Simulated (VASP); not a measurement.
# Gap, carriers and strain in PbC (F-43m), part 2 of 3

Aim: the gap of PbC, the masses at its band edges and their response to strain. The cell is generated by rule, not measured, and may not be a known phase.

VASP 6.6.1, plane waves and PAW; the level of theory is named at each step.

So far. Step 3 (Bands on a dense mesh): At 2.1 GPa the cell is away from the equilibrium volume of this level: left free, it would expand.

The structure was built from a prototype and need not be the compound's stable phase.

## Step 4: Bands with spin-orbit coupling

This step: LDA, spin-orbit coupling; plane waves and PAW (Pb_d, C); invented cell (VASP 6.6.1).

Spin-orbit coupling can split and shift the band edges, more so for heavy elements, so the bands are solved again with spinors.

File INCAR:

```
SYSTEM = PbC
PREC = Accurate
ENCUT = 520
EDIFF = 1E-06
NELM = 100
ISMEAR = 0
SIGMA = 0.02
LREAL = .FALSE.
ALGO = Normal
GGA = CA
LNONCOLLINEAR = .TRUE.
MAGMOM = 0 0 0 0 0 0
NBANDS = 30
GGA_COMPAT = .FALSE.
LASPH = .TRUE.
LSORBIT = .TRUE.
LORBIT = 11
LWAVE = .FALSE.
LCHARG = .FALSE.
KPAR = 4
ISIF = 2
```

File POSCAR:

```
PbC
1.0
    0.0000000000      2.5980800000      2.5980800000
    2.5980800000      0.0000000000      2.5980800000
    2.5980800000      2.5980800000      0.0000000000
Pb C
1 1
Direct
    0.0000000000      0.0000000000      0.0000000000
    0.2500000000      0.2500000000      0.2500000000
```

File KPOINTS:

```
Automatic mesh
0
Gamma
10 10 10
0 0 0
```

File KPOINTS_OPT:

```
Line mode
16
Line-mode
Reciprocal
  0.00000000   0.00000000   0.00000000 GAMMA
  0.50000000   0.00000000   0.50000000 X

  0.50000000   0.00000000   0.50000000 X
  0.50000000   0.25000000   0.75000000 W

  0.50000000   0.25000000   0.75000000 W
  0.37500000   0.37500000   0.75000000 K

  0.37500000   0.37500000   0.75000000 K
  0.00000000   0.00000000   0.00000000 GAMMA

  0.00000000   0.00000000   0.00000000 GAMMA
  0.50000000   0.50000000   0.50000000 L

  0.50000000   0.50000000   0.50000000 L
  0.62500000   0.25000000   0.62500000 U

  0.62500000   0.25000000   0.62500000 U
  0.50000000   0.25000000   0.75000000 W

  0.50000000   0.25000000   0.75000000 W
  0.50000000   0.50000000   0.50000000 L

  0.50000000   0.50000000   0.50000000 L
  0.37500000   0.37500000   0.75000000 K

  0.62500000   0.25000000   0.62500000 U
  0.50000000   0.00000000   0.50000000 X
```

Potentials, in the order of the species: Pb_d and C (LDA family, release 64).

Started as:

```console
mpirun -np 4 vasp_ncl
```

Output:

```text
[... set-up lines as in an earlier step ...]
 entering main loop
       N       E                     dE             d eps       ncg     rms          rms(c)
DAV:   1     0.198277089191E+03    0.19828E+03   -0.84950E+03  4380   0.143E+03
DAV:   2     0.799883749050E+01   -0.19028E+03   -0.18067E+03  4494   0.404E+02
DAV:   3    -0.123613601230E+02   -0.20360E+02   -0.19804E+02  5394   0.148E+02
DAV:   4    -0.133557943795E+02   -0.99443E+00   -0.98947E+00  5408   0.321E+01
DAV:   5    -0.133978460774E+02   -0.42052E-01   -0.42046E-01  5958   0.693E+00    0.573E+00
DAV:   6    -0.119068237990E+02    0.14910E+01   -0.25041E+00  6446   0.258E+01    0.145E+00
DAV:   7    -0.119326450350E+02   -0.25821E-01   -0.55589E-01  4998   0.524E+00    0.117E+00
DAV:   8    -0.119230104956E+02    0.96345E-02   -0.90174E-02  6852   0.404E+00    0.648E-01
DAV:   9    -0.119128379078E+02    0.10173E-01   -0.17473E-02  6458   0.214E+00    0.200E-01
DAV:  10    -0.119128499486E+02   -0.12041E-04   -0.41796E-03  6188   0.498E-01    0.614E-02
DAV:  11    -0.119128604932E+02   -0.10545E-04   -0.15209E-04  6818   0.162E-01    0.126E-02
DAV:  12    -0.119128615727E+02   -0.10796E-05   -0.10388E-05  5892   0.279E-02    0.775E-03
DAV:  13    -0.119128602960E+02    0.12767E-05   -0.21639E-06  5260   0.240E-02    0.247E-03
DAV:  14    -0.119128602893E+02    0.67821E-08   -0.50022E-07  3332   0.572E-03
   1 F= -.11912860E+02 E0= -.11912849E+02  d E =-.225676E-04  mag=    -0.0000     0.0000     0.0000
 Start KPOINTS_OPT (optional k-point list driver)
k-point batch [1-73\160]
       N       E                     dE             ncg
DAV:   1     0.917691381345E+04   -0.23578E+05     4410
DAV:   2    -0.437902736789E+04   -0.13556E+05     4458
DAV:   3    -0.579310109735E+04   -0.14141E+04     5610
DAV:   4    -0.585601940659E+04   -0.62918E+02     5378
DAV:   5    -0.585865770059E+04   -0.26383E+01     6370
DAV:   6    -0.585871923769E+04   -0.61537E-01     5698
DAV:   7    -0.585872092151E+04   -0.16838E-02     6404
DAV:   8    -0.585872093397E+04   -0.12460E-04     5024
DAV:   9    -0.585872093442E+04   -0.44928E-06     3376
[...]
k-point batch [147-160\160]
       N       E                     dE             ncg
DAV:   1     0.403758206784E+05   -0.81537E+04      840
DAV:   2     0.378025802604E+05   -0.25732E+04      854
DAV:   3     0.375549817210E+05   -0.24760E+03     1096
DAV:   4     0.375451078473E+05   -0.98739E+01     1008
DAV:   5     0.375446538257E+05   -0.45402E+00     1314
DAV:   6     0.375446498382E+05   -0.39875E-02     1020
DAV:   7     0.375446497178E+05   -0.12041E-03     1322
DAV:   8     0.375446497167E+05   -0.11600E-05      902
DAV:   9     0.375446497166E+05   -0.81440E-07      690
```

Run time: 69 s. Hardware: 4 MPI ranks of AMD EPYC 9R45, shared host; peak memory 1.3 GiB; 4.5 min of CPU time.

From OUTCAR (step 4):

```text
The static configuration has the point symmetry T_d .

 Found     73 irreducible k-points:

   k-points           NKPTS =     73   k-points in BZ     NKDIM =     73   number of bands    NBANDS=     30

   NELECT =      18.0000    total number of electrons

 E-fermi :   7.3811

 k-point     1 :       0.0000    0.0000    0.0000
  band No.  band energies     occupation
    ...
     14       6.4646      1.00000
     15       7.1927      1.00000
     16       7.1927      1.00000
     17       7.3811      0.50001
     18       7.3811      0.50001
     19       7.3811      0.49999
     20       7.3811      0.49999
     21      11.3732      0.00000
     22      11.3732      0.00000
     23      13.6915      0.00000
    ...

 k-point     2 :       0.1000    0.0000    0.0000
  band No.  band energies     occupation
    ...
     14       5.4650      1.00000
     15       7.0514      1.00000
     16       7.0514      1.00000
     17       7.2205      1.00000
     18       7.2665      1.00000
     19       7.8577      0.00000
     20       7.8577      0.00000
     21      11.5003      0.00000
     22      11.5003      0.00000
     23      13.2508      0.00000
    ...

  Total        0.3457082      0.3457082      0.3457082      0.0000000      0.0000000      0.0000000
  in kB       15.7918383     15.7918383     15.7918383      0.0000000      0.0000000      0.0000000
  external PRESSURE =      15.7918383 kB  Pullay stress =       0.0000000 kB

 POSITION                                       TOTAL-FORCE (eV/Angst)
 -----------------------------------------------------------------------------------
      0.00000      0.00000      0.00000         0.000000      0.000000      0.000000
      1.29904      1.29904      1.29904        -0.000000     -0.000000     -0.000000
 -----------------------------------------------------------------------------------
    total drift:                                0.000000      0.000000      0.000000

  FREE ENERGIE OF THE ION-ELECTRON SYSTEM (eV)
  ---------------------------------------------------
  free  energy   TOTEN  =       -11.9128602893 eV

  energy  without entropy=      -11.9128377217  energy(sigma->0) =      -11.91284901

 Spin-Orbit-Coupling matrix elements
 Ion:    1  E_soc:     -0.9921083
 Ion:    2  E_soc:     -0.0001974

 total charge
# of ion       s       p       d       tot
------------------------------------------
    1        1.190   1.109   9.901  12.200
    2        0.868   1.405   0.000   2.273
--------------------------------------------------
tot          2.057   2.514   9.901  14.473

 magnetization (x)
# of ion       s       p       d       tot
------------------------------------------
    1        0.000   0.000   0.000   0.000
    2       -0.000   0.000   0.000  -0.000
--------------------------------------------------
tot         -0.000   0.000   0.000  -0.000

 magnetization (y)
# of ion       s       p       d       tot
------------------------------------------
    1        0.000   0.000   0.000   0.000
    2        0.000   0.000   0.000   0.000
--------------------------------------------------
tot          0.000   0.000   0.000   0.000

 magnetization (z)
# of ion       s       p       d       tot
------------------------------------------
    1        0.000  -0.000  -0.000  -0.000
    2        0.000  -0.000   0.000  -0.000
--------------------------------------------------
tot          0.000  -0.000  -0.000  -0.000

[... 6 parts as in an earlier step ...]

[... 6 further parts left out ...]
```

LASPH is on here and off in scalar runs of this session, so a comparison with those holds both changes.

This step gave:

| Item | Value |
| --- | --- |
| SCF cycles | 14 |
| bands | 30 |
| irreducible k-points | 73 |
| free energy (TOTEN) | -11.91 eV |
| Fermi energy | 7.381 eV |
| pressure | 1.579 GPa |

The spin moment in the PAW sphere vanishes on all atoms.

On-site spin-orbit energy by atom:

```
atom  on-site spin-orbit energy (eV)
 Pb1                          -0.992
  C2                           0.000
```

The electronic bands at the labelled points (eV, zero at the Fermi level; # counts the bands kept):

| point | #3 | #4 | #5 | #6 | #7 | #8 | #9 | #10 |
| --- | --- | --- | --- | --- | --- | --- | --- | --- |
| Γ | -0.19 | -0.19 | 0.00 | 0.00 | 0.00 | 0.00 | 3.99 | 3.99 |
| 0.53 of the way | -2.35 | -2.35 | -1.81 | -1.81 | 2.15 | 2.15 | 2.58 | 2.58 |
| X | -3.54 | -3.54 | -2.95 | -2.95 | 1.45 | 1.45 | 2.41 | 2.41 |
| 0.53 of the way | -4.31 | -3.72 | -3.50 | -3.36 | 2.53 | 2.78 | 3.17 | 3.18 |
| W | -4.76 | -3.93 | -3.90 | -3.64 | 3.80 | 3.81 | 4.16 | 4.20 |
| 0.47 of the way | -4.82 | -4.18 | -3.42 | -3.10 | 3.06 | 3.22 | 3.98 | 4.03 |
| K | -4.91 | -4.33 | -2.71 | -2.62 | 2.28 | 2.30 | 3.94 | 4.01 |
| 0.47 of the way | -3.35 | -2.78 | -0.96 | -0.86 | 2.06 | 2.19 | 4.66 | 4.73 |
| Γ | -0.19 | -0.19 | 0.00 | 0.00 | 0.00 | 0.00 | 3.99 | 3.99 |
| 0.47 of the way | -0.88 | -0.88 | -0.63 | -0.56 | 0.84 | 0.84 | 4.59 | 4.59 |
| L | -1.58 | -1.58 | -1.20 | -1.20 | 0.73 | 0.73 | 5.64 | 5.64 |
| 0.53 of the way | -3.89 | -3.39 | -1.99 | -1.90 | 2.28 | 2.38 | 4.40 | 4.55 |
| U | -4.91 | -4.33 | -2.71 | -2.62 | 2.28 | 2.30 | 3.94 | 4.01 |
| 0.53 of the way | -4.82 | -4.18 | -3.42 | -3.10 | 3.06 | 3.22 | 3.98 | 4.03 |
| W | -4.76 | -3.93 | -3.90 | -3.64 | 3.80 | 3.81 | 4.16 | 4.20 |
| 0.47 of the way | -4.18 | -3.61 | -2.54 | -2.14 | 2.74 | 2.89 | 4.28 | 4.46 |
| L | -1.58 | -1.58 | -1.20 | -1.20 | 0.73 | 0.73 | 5.64 | 5.64 |
| 0.47 of the way | -3.55 | -3.08 | -1.87 | -1.79 | 2.10 | 2.24 | 4.50 | 4.70 |
| K | -4.91 | -4.33 | -2.71 | -2.62 | 2.28 | 2.30 | 3.94 | 4.01 |
| jump to U | -4.91 | -4.33 | -2.71 | -2.62 | 2.28 | 2.30 | 3.94 | 4.01 |
| 0.53 of the way | -4.08 | -3.65 | -3.06 | -2.98 | 1.77 | 1.88 | 2.79 | 2.87 |
| X | -3.54 | -3.54 | -2.95 | -2.95 | 1.45 | 1.45 | 2.41 | 2.41 |

Of the projections kept (Pb, C), the largest for each band there; the rest of the weight can lie on other orbitals:

| point | #3 | #4 | #5 | #6 | #7 | #8 | #9 | #10 |
| --- | --- | --- | --- | --- | --- | --- | --- | --- |
| Γ | C 0.67 | C 0.67 | C 0.77 | C 0.77 | C 0.77 | C 0.77 | Pb 0.92 | Pb 0.92 |
| X | Pb 0.50 | Pb 0.50 | C 0.55 | C 0.55 | Pb 0.70 | Pb 0.70 | Pb 0.58 | Pb 0.58 |
| W | Pb 0.61 | Pb 0.55 | Pb 0.51 | Pb 0.51 | C 0.65 | C 0.65 | C 0.67 | C 0.64 |
| K | Pb 0.60 | Pb 0.55 | C 0.55 | C 0.55 | Pb 0.64 | Pb 0.62 | C 0.66 | C 0.68 |
| Γ | C 0.67 | C 0.67 | C 0.77 | C 0.77 | C 0.77 | C 0.77 | Pb 0.92 | Pb 0.92 |
| L | C 0.58 | C 0.58 | C 0.66 | C 0.66 | Pb 0.55 | Pb 0.55 | Pb 0.50 | Pb 0.50 |

## Step 5: Orbitals for bands with HSE06

This step: PBE; plane waves and PAW (Pb_d, C); invented cell (VASP 6.6.1).

The hybrid starts from PBE orbitals, which saves many expensive cycles.

File INCAR:

```
SYSTEM = PbC
PREC = Accurate
ENCUT = 520
EDIFF = 1E-05
NELM = 100
ISMEAR = 0
SIGMA = 0.02
LREAL = .FALSE.
ALGO = Normal
GGA = PE
NBANDS = 15
LORBIT = 11
LWAVE = .TRUE.
LCHARG = .FALSE.
KPAR = 4
```

POSCAR is that of step 4.

File KPOINTS:

```
Automatic mesh
0
Gamma
6 6 6
0 0 0
```

Started as:

```console
mpirun -np 4 vasp_std
```

Output:

```text
[banner, memory and clock lines left out]
running    4 mpi-ranks, on    1 nodes
 distrk:  each k-point on    1 cores,    4 groups
 distr:  one band on    1 cores,    1 groups

 POSCAR found type information on POSCAR PbC
 POSCAR found :  2 types and       2 ions
|                                                                             |
|               ----> ADVICE to this user running VASP <----                  |
|                                                                             |
|     You enforced a specific xc type in the INCAR file but a different       |
|     [... a line on the potential file left out ...]
|     I HOPE YOU KNOW WHAT YOU ARE DOING!                                     |
|                                                                             |

 LDA part: xc-table for (Slater+PW92), standard interpolation
 POSCAR, INCAR and KPOINTS ok, starting setup
 FFT: planning ... GRIDC
 FFT: planning ... GRID_SOFT
 FFT: planning ... GRID
 WAVECAR not read
 entering main loop
       N       E                     dE             d eps       ncg     rms          rms(c)
DAV:   1     0.142058521847E+03    0.14206E+03   -0.91774E+03   480   0.141E+03
DAV:   2    -0.224091528896E+01   -0.14430E+03   -0.13818E+03   536   0.356E+02
DAV:   3    -0.111113313052E+02   -0.88704E+01   -0.87933E+01   585   0.910E+01
DAV:   4    -0.113257275852E+02   -0.21440E+00   -0.21429E+00   564   0.155E+01
DAV:   5    -0.113342010727E+02   -0.84735E-02   -0.84732E-02   650   0.299E+00    0.613E+00
DAV:   6    -0.971340490659E+01    0.16208E+01   -0.42352E+00   719   0.238E+01    0.162E+00
DAV:   7    -0.972755205884E+01   -0.14147E-01   -0.35684E-01   522   0.452E+00    0.123E+00
DAV:   8    -0.972435134985E+01    0.32007E-02   -0.41004E-02   721   0.299E+00    0.313E-01
DAV:   9    -0.972180761215E+01    0.25437E-02   -0.81739E-03   748   0.145E+00    0.957E-02
DAV:  10    -0.972203554071E+01   -0.22793E-03   -0.67828E-04   557   0.302E-01    0.260E-02
DAV:  11    -0.972208770299E+01   -0.52162E-04   -0.74661E-05   565   0.104E-01    0.167E-02
DAV:  12    -0.972208235892E+01    0.53441E-05   -0.10499E-05   478   0.399E-02
   1 F= -.97220824E+01 E0= -.97220109E+01  d E =-.142835E-03
 writing wavefunctions
```

It took 2.6 s on 4 MPI ranks; peak memory 0.54 GiB.

From OUTCAR (step 5):

```text
   k-points           NKPTS =     16   k-points in BZ     NKDIM =     16   number of bands    NBANDS=     15

   NELECT =      18.0000    total number of electrons

 E-fermi :   7.7011

 k-point     1 :       0.0000    0.0000    0.0000
  band No.  band energies     occupation
    ...
      6      -6.6840      2.00000
      7       6.6987      2.00000
      8       7.6950      1.33334
      9       7.6950      1.33334
     10       7.6950      1.33332
     11      13.3772      0.00000
     12      13.3772      0.00000
     13      13.3772      0.00000
     14      17.2624      0.00000
     15      20.3833      0.00000

  Total        1.9087030      1.9087030      1.9087030      0.0000000     -0.0000000     -0.0000000
  in kB       87.1889365     87.1889365     87.1889365      0.0000000     -0.0000000     -0.0000000
  external PRESSURE =      87.1889365 kB  Pullay stress =       0.0000000 kB

 POSITION                                       TOTAL-FORCE (eV/Angst)
 -----------------------------------------------------------------------------------
      0.00000      0.00000      0.00000        -0.000000     -0.000000      0.000000
      1.29904      1.29904      1.29904         0.000000      0.000000     -0.000000
 -----------------------------------------------------------------------------------
    total drift:                                0.000000      0.000000      0.000000

  FREE ENERGIE OF THE ION-ELECTRON SYSTEM (eV)
  ---------------------------------------------------
  free  energy   TOTEN  =        -9.7220823589 eV

  energy  without entropy=       -9.7219395234  energy(sigma->0) =       -9.72201094

[... 6 parts as in an earlier step ...]

[... 10 further parts left out ...]
```

The k-mesh is coarse for a metal. The PAW data sets were made with LDA, a small mismatch for this functional.

This step gave:

```
SCF cycles              : 12
bands                   : 15
irreducible k-points    : 16
free energy (TOTEN)     : -9.722 eV
energy at zero smearing : -9.722 eV
Fermi energy            : 7.701 eV
pressure                : 8.719 GPa
```

[end of part 2 of 3]

[Lines on the potential files, build, host, timing and source positions are cut from VASP's logs without a mark.]

[Logs are printed without paths, hosts, clocks, repeated set-up lines and the standing remarks that a program may print on its own settings, such as how far it seeks lower states.]

[Hosts, paths, dates, database ids (printed as entryN), source tags and the programs' standing remarks are cut or masked in the printed files.]

[In band tables of VASP the shares of atoms and orbitals are scaled to a sum of 1 inside the atoms' spheres.]
